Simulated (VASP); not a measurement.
```
ZrB2
1.0
    1.54194    -2.74072     0.00000
    1.54194     2.74072     0.00000
    0.00000     0.00000     3.48581
Zr B
1 2
Direct
  0.00000   0.00000   0.00000
  0.33333   0.66667   0.50000
  0.69583   0.36250   0.50000
```

The base run (VASP): PBE GGA, plane waves, VASP's PBE PAW potentials (set 64). Numerical set-up: 520 eV cut-off, 10×10×8 Γ-centred mesh, first-order Methfessel-Paxton smearing of 0.10 eV, potentials Zr_sv B.

One setting is varied; ΔE counts from the base run. The base run took about 40 core-seconds. Costs are core time on shared hosts, one run each; read them as rough ratios.

```tsv
setting	cost over the base run	electronic steps	ΔE (meV/atom)
base run	reference	12	0.0
AMIX = 0.6, BMIX = 1.0, IMIX = 1	within a factor of 2	14	0.0
AMIX = 0.2, BMIX = 1.0, IMIX = 4	within a factor of 2	14	0.0
AMIX = 0.6, BMIX = 0.0001, IMIX = 1	about 2 times	27	0.0
AMIX = 0.2, BMIX = 0.0001, IMIX = 1	about 2 times	30	0.0
AMIX = 0.1, BMIX = 3.0, IMIX = 1	[?]	[?]	0.0
```

### Question
Some entries are withheld; supply them.

### Answer

- AMIX = 0.1, BMIX = 3.0, IMIX = 1, cost over the base run: about 7 times
- AMIX = 0.1, BMIX = 3.0, IMIX = 1, electronic steps: 81

Left out are runs that failed, have no time on record or changed the cell.

The compound is ZrB2 in the AlB2 type structure. The cell was not relaxed at this level, it is distorted from the ideal structure.
